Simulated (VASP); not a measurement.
# BeCdO2 (P4/mmm) in VASP: relaxation of cell and atoms with PBE

Aim: the relaxation of cell and atoms of BeCdO2 with PBE.

Everything below comes from runs of VASP 6.6.1. Logs are shortened: lines on timing, memory, paths and dates and some standing lists are left out, and cuts for length are marked.

### Step 1. Starting point

Symmetry: P4/mmm, No. 123, tetragonal system. The conventional cell has a = 2.863 Å, b = 2.863 Å, c = 6.113 Å, α = 90.00°, β = 90.00°, γ = 90.00°. Around Be (site symmetry 4/mmm) lie 8 O at 2.67 Å and 4 Be at 2.86 Å and 2 Cd at 3.06 Å. Cd (site symmetry 4/mmm) has 8 O at 2.41 Å as nearest neighbours. O (site symmetry 4mm) is surrounded by 4 Cd at 2.41 Å and 1 O at 2.63 Å and 4 Be at 2.67 Å.

The cell was built by a generator and needn't be a form met in nature.

### Step 2. Relaxation of cell and atoms, PBE

File INCAR:

```
ALGO = Fast
EDIFF = 1E-4
EDIFFG = -0.08
ENCUT = 520
GGA = PE
IBRION = 2
ISIF = 3
ISMEAR = 0
LASPH = True
LCHARG = False
LREAL = False
LWAVE = False
NELM = 60
NSW = 24
PREC = Normal
SIGMA = 0.15
```

File KPOINTS:

```
k-points
0
Gamma
  5 5 3
```

File POSCAR:

```
BeCdO2
1.0
    2.8629297600      0.0000000000      0.0000000000
    0.0000000000      2.8629297600      0.0000000000
    0.0000000000      0.0000000000      6.1131779100
Be Cd O
1 1 2
Direct
    0.0000000000      0.0000000000      0.5000000000
    0.0000000000      0.0000000000      0.0000000000
    0.5000000000      0.5000000000      0.2150000000
    0.5000000000      0.5000000000      0.7850000000
```

Potentials or basis: VASP PAW PBE potentials, release 64 (Be, Cd, O).

On the command line:

```bash
> cat potpaw_PBE.64/Be/POTCAR potpaw_PBE.64/Cd/POTCAR potpaw_PBE.64/O/POTCAR > POTCAR
> mpirun -np 1 vasp_std > vasp.out
```

OUTCAR:

```text
EDIFF = 1E-4
   EDIFFG = -0.08
   ENCUT = 520
   GGA = PE
   IBRION = 2
   ISIF = 3
   ISMEAR = 0
   LASPH = True
   LREAL = False
   NELM = 60
   NSW = 24
   PREC = Normal

 ion  position               nearest neighbor table
   1  0.000  0.000  0.500-   2 3.06   2 3.06
   2  0.000  0.000  0.000-   3 2.41   4 2.41   3 2.41   4 2.41   3 2.41   4 2.41   3 2.41   4 2.41
                             1 3.06   1 3.06
   3  0.500  0.500  0.215-   2 2.41   2 2.41   2 2.41   2 2.41
   4  0.500  0.500  0.785-   2 2.41   2 2.41   2 2.41   2 2.41

  LATTYP: Found a simple tetragonal cell.
 ALAT       =     2.8629297600
 C/A-ratio  =     2.1352874232

  Lattice vectors:

 A1 = (   2.8629297600,   0.0000000000,   0.0000000000)
 A2 = (   0.0000000000,   2.8629297600,   0.0000000000)
 A3 = (   0.0000000000,   0.0000000000,   6.1131779100)

Analysis of symmetry for initial positions (statically):
=====================================================================
 Subroutine PRICEL returns:
 Original cell was already a primitive cell.

 Routine SETGRP: Setting up the symmetry group for a
 simple tetragonal supercell.

 Subroutine GETGRP returns: Found 16 space group operations
 (whereof 16 operations were pure point group operations)
 out of a pool of 16 trial point group operations.

The static configuration has the point symmetry D_4h.

Analysis of symmetry for dynamics (positions and initial velocities):
=====================================================================
 Subroutine PRICEL returns:
 Original cell was already a primitive cell.

 Routine SETGRP: Setting up the symmetry group for a
 simple tetragonal supercell.

 Subroutine GETGRP returns: Found 16 space group operations
 (whereof 16 operations were pure point group operations)
 out of a pool of 16 trial point group operations.

The dynamic configuration has the point symmetry D_4h.

 Subroutine INISYM returns: Found 16 space group operations
 (whereof 16 operations are pure point group operations),
 and found     1 'primitive' translations

----------------------------------------------------------------------------------------

                                     Primitive cell

  volume of cell :      50.1058

  direct lattice vectors                    reciprocal lattice vectors
     2.862929760  0.000000000  0.000000000     0.349292537  0.000000000  0.000000000
     0.000000000  2.862929760  0.000000000     0.000000000  0.349292537  0.000000000
     0.000000000  0.000000000  6.113177910     0.000000000  0.000000000  0.163581040

  length of vectors
     2.862929760  2.862929760  6.113177910     0.349292537  0.349292537  0.163581040

  position of ions in fractional coordinates (direct lattice)
     0.000000000  0.000000000  0.500000000
     0.000000000  0.000000000  0.000000000
     0.500000000  0.500000000  0.215000000
     0.500000000  0.500000000  0.785000000

  ion indices of the primitive-cell ions
   primitive index   ion index
                 1           1
                 2           2
                 3           3
                 4           4

----------------------------------------------------------------------------------------

 KPOINTS: k-points

Automatic generation of k-mesh.
 Grid dimensions read from file:
 generate k-points for:    5    5    3

 Generating k-lattice:

  Cartesian coordinates                     Fractional coordinates (reciprocal lattice)
     0.069858507  0.000000000  0.000000000     0.200000000  0.000000000  0.000000000
     0.000000000  0.069858507  0.000000000     0.000000000  0.200000000  0.000000000
     0.000000000  0.000000000  0.054527013     0.000000000  0.000000000  0.333333333

  Length of vectors
     0.069858507  0.069858507  0.054527013

  Shift w.r.t. Gamma in fractional coordinates (k-lattice)
     0.000000000  0.000000000  0.000000000

 Subroutine IBZKPT returns following result:
 ===========================================

 Found     12 irreducible k-points:

 Following reciprocal coordinates:
            Coordinates               Weight
  0.000000  0.000000  0.000000      1.000000
  0.200000  0.000000  0.000000      4.000000
  0.400000  0.000000  0.000000      4.000000
  0.200000  0.200000  0.000000      4.000000
  0.400000  0.200000  0.000000      8.000000
  0.400000  0.400000  0.000000      4.000000
  0.000000  0.000000  0.333333      2.000000
  0.200000  0.000000  0.333333      8.000000
  0.400000  0.000000  0.333333      8.000000
  0.200000  0.200000  0.333333      8.000000
  0.400000  0.200000  0.333333     16.000000
  0.400000  0.400000  0.333333      8.000000
   k-points           NKPTS =     12   k-points in BZ     NKDIM =     12   number of bands    NBANDS=     17
   number of dos      NEDOS =    301   number of ions     NIONS =      4
   total plane-waves  NPLWV =   9216
   dimension x,y,z NGX =    16 NGY =   16 NGZ =   36
   dimension x,y,z NGXF=    32 NGYF=   32 NGZF=   72
   ions per type =               1   1   2
   NGX,Y,Z   is equivalent  to a cutoff of   9.29,  9.29,  9.79 a.u.
   NGXF,Y,Z  is equivalent  to a cutoff of  18.58, 18.58, 19.58 a.u.
 SYSTEM =  unknown system
   PREC   = normal    normal or accurate (medium, high low for compatibility)
   ISTART =      0    job   : 0-new  1-cont  2-samecut
   ICHARG =      2    charge: 1-file 2-atom 10-const
   ISPIN  =      1    spin polarized calculation?
   LNONCOLLINEAR =      F non collinear calculations
   LSORBIT =      F    spin-orbit coupling
   LASPH  =      T    aspherical Exc in radial PAW
   ENCUT  =  520.0 eV  38.22 Ry    6.18 a.u.   5.32  5.32 11.37*2*pi/ulx,y,z
   NELM   =     60;   NELMIN=  2; NELMDL= -5     # of ELM steps
   EDIFF  = 0.1E-03   stopping-criterion for ELM
   LREAL  =      F    real-space projection
   EDIFFG = -.8E-01   stopping-criterion for IOM
   NSW    =     24    number of steps for IOM
   IBRION =      2    ionic relax: 0-MD 1-quasi-New 2-CG
   NFREE  =      1    steps in history (QN), initial steepest desc. (CG)
   ISIF   =      3    stress and relaxation
   ISYM   =      2    0-nonsym 1-usesym 2-fastsym
   POTIM  = 0.5000    time-step for ionic-motion
   TEBEG  =    0.0;   TEEND  =   0.0 temperature during run
   PSTRESS=    0.0 pullay stress
   NELECT =      26.0000    total number of electrons
   NUPDOWN=      -1.0000    fix difference up-down
   EMIN   =  10.00;   EMAX   =-10.00  energy-range for DOS
   EFERMI =   0.00;   METHOD = LEGACY
   ISMEAR =     0;   SIGMA  =   0.15  broadening in eV -4-tet -1-fermi 0-gaus
   EFERMI_NEDOS =   21; number of points for ismear=-14 and -15
   IALGO  =     68    algorithm
   IMIX   =      4    mixing-type and parameters
     AMIX     =   0.40;   BMIX     =  1.00
     AMIX_MAG =   1.60;   BMIX_MAG =  1.00
  volume/ion in A,a.u.               =      12.53        84.53
  Fermi-wavevector in a.u.,A,eV,Ry     =   1.315537  2.486005 23.546762  1.730638
  Thomas-Fermi vector in A             =   2.445713
   LORBIT       =      0    0 simple, 1 ext, 2 COOP (PROOUT), +10 PAW based schemes
   GGA     = PE    functional components
   LHFCALC =     F    Hartree Fock is set to
   AEXX    =    0.0000 exact exchange contribution
   IVDW    =     0    specifies the selected vdW correction
   LEPSILON=     F    determine dielectric tensor
   LRPA    =     F    only Hartree local field effects (RPA)
 conjugate gradient relaxation of ions
 non-spin polarized calculation
 RMM-DIIS sequential band-by-band and
 Gauss-broadening in eV      SIGMA  =   0.15
  energy-cutoff  :      520.00
  volume of cell :       50.11
 maximum number of plane-waves:      1367
   NGX = 11   NGY = 11   NGZ = 23

--------------------------------------- Ionic step        1  -------------------------------------------

 number of electron      26.0000022 magnetization

 Free energy of the ion-electron system (eV)
  ---------------------------------------------------
  ext. energy  EPLUGINS =         0.00000000
  ---------------------------------------------------
  free energy    TOTEN  =       -14.45504324 eV

  energy without entropy =      -14.44564735  energy(sigma->0) =      -14.45034529

------------------------ aborting loop because EDIFF is reached ----------------------------------------

  FORCE on cell =-STRESS in cart. coord.  units (eV):
  Direction    XX          YY          ZZ          XY          YZ          ZX
  --------------------------------------------------------------------------------------
  -------------------------------------------------------------------------------------
  Total       -1.0022035     -1.0022035     -7.0541170      0.0000000     -0.0000000      0.0000000
  in kB      -32.0463124    -32.0463124   -225.5614195      0.0000000     -0.0000000      0.0000000
  external PRESSURE =     -96.5513481 kB  Pullay stress =       0.0000000 kB
[... 23 lines left out ...]
  energy  without entropy=      -14.4456473462  energy(sigma->0) =      -14.45034529

--------------------------------------- Ionic step        2  -------------------------------------------

 number of electron      26.0000084 magnetization

 E-fermi :   2.9383     XC(G=0): -11.1925

 val. band max:        2.7814565326   @ k =   0.4000   0.2000   0.0000
 cond. band min:       3.6765946294   @ k =   0.0000   0.0000   0.3333
 fundamental gap:      0.8951380968
 Fermi energy:         2.9382936236

 k-point     1 :       0.0000    0.0000    0.0000
  band No.  band energies     occupation
      1     -14.8571      2.00000
      2     -13.8813      2.00000
      3      -5.5385      2.00000
      4      -5.4462      2.00000
      5      -4.0782      2.00000
      6      -4.0782      2.00000
[... 9 lines left out ...]
     16       8.6097      0.00000
     17      12.1032      0.00000
[... 481 lines left out ...]
  energy  without entropy=      -16.6053049267  energy(sigma->0) =      -16.60786652

--------------------------------------- Ionic step        9  -------------------------------------------

 number of electron      25.9999951 magnetization

 Free energy of the ion-electron system (eV)
  ---------------------------------------------------
  ext. energy  EPLUGINS =         0.00000000
  ---------------------------------------------------
  free energy    TOTEN  =       -16.65880041 eV

  energy without entropy =      -16.65280461  energy(sigma->0) =      -16.65580251

 E-fermi :   4.1749     XC(G=0): -11.8603

 val. band max:        4.0163378857   @ k =   0.4000   0.0000   0.3333
 cond. band min:       5.2541490196   @ k =   0.2000   0.0000   0.0000
 fundamental gap:      1.2378111339
 Fermi energy:         4.1749020674

 k-point     1 :       0.0000    0.0000    0.0000
  band No.  band energies     occupation
      1     -14.4410      2.00000
      2     -13.1790      2.00000
      3      -5.6386      2.00000
      4      -5.4075      2.00000
      5      -3.5097      2.00000
      6      -3.5097      2.00000
[... 9 lines left out ...]
     16      10.3861      0.00000
     17      15.6749      0.00000
[... 249 lines left out ...]
  FREE ENERGIE OF THE ION-ELECTRON SYSTEM (eV)
  ---------------------------------------------------
  free  energy   TOTEN  =       -16.6588004125 eV

  energy  without entropy=      -16.6528046133  energy(sigma->0) =      -16.65580251

 reached required accuracy - stopping structural energy minimisation
```

It took 16 s on 1 thread of Intel Xeon 6975P-C (Granite Rapids), shared host; peak memory 0.13 GiB.

Results:

```
Free energy                            : -16.6588 eV
Relaxed volume                         : 9.87 Å³/atom
Relaxed cell                           : a = 2.676 Å, b = 2.676 Å, c = 5.515 Å, α = 90.00°, β = 90.00°, γ = 90.00°
Space group after relaxing (to 0.05 Å) : P4/mmm (No. 123)
Energy gained by relaxing              : 550.9 meV/atom
Ionic steps                            : 9
Pressure after relaxing                : 0.0 GPa
Largest force after relaxing           : 0.018 eV/Å
Band gap on the k mesh                 : none (metal or under the smearing width)
```

Forces on the atoms (eV/Å):
```
Be   0.000  0.000  0.000
Cd   0.000  0.000  0.000
O    0.000  0.000  0.018
O    0.000  0.000 -0.018
```

Stress tensor (GPa, compression positive):
```
-0.10  0.00  0.00
 0.00 -0.10  0.00
 0.00  0.00  0.09
```

The path:
```
step  energy change (eV)  largest force (eV/Å)  pressure (GPa)  volume (Å³)
   1              0.0000                2.8376           -9.66        50.11
   2             -1.2207                2.7354           -6.89        44.74
   3             -1.3889                0.3860           11.92        37.91
   4             -1.6191                2.1533            0.99        41.08
   5             -1.6380                1.8799            2.62        40.28
   6             -2.0576                1.0440            2.91        38.90
   7             -2.0662                0.6654            2.52        39.07
   8             -2.1554                0.3444           -1.00        39.72
   9             -2.2038                0.0177           -0.03        39.50
```

Final structure:
```cif
data_structure
_symmetry_space_group_name_H-M 'P 1'
_symmetry_Int_Tables_number 1
_cell_length_a 2.6763
_cell_length_b 2.6763
_cell_length_c 5.5146
_cell_angle_alpha 90.000
_cell_angle_beta 90.000
_cell_angle_gamma 90.000
_cell_volume 39.50
loop_
_atom_site_label
_atom_site_type_symbol
_atom_site_fract_x
_atom_site_fract_y
_atom_site_fract_z
_atom_site_occupancy
Be1 Be 0.00000 0.00000 0.50000 1
Cd1 Cd 0.00000 0.00000 0.00000 1
O1 O 0.50000 0.50000 0.28734 1
O2 O 0.50000 0.50000 0.71266 1
```

Caveat: the k mesh is coarse (spacing up to 0.44 Å⁻¹), so the values aren't converged; the volume moved by over 15 % at a fixed basis, so the end points are rough; the relaxation stopped at a loose force limit of 0.08 eV/Å, so its end isn't a converged minimum.
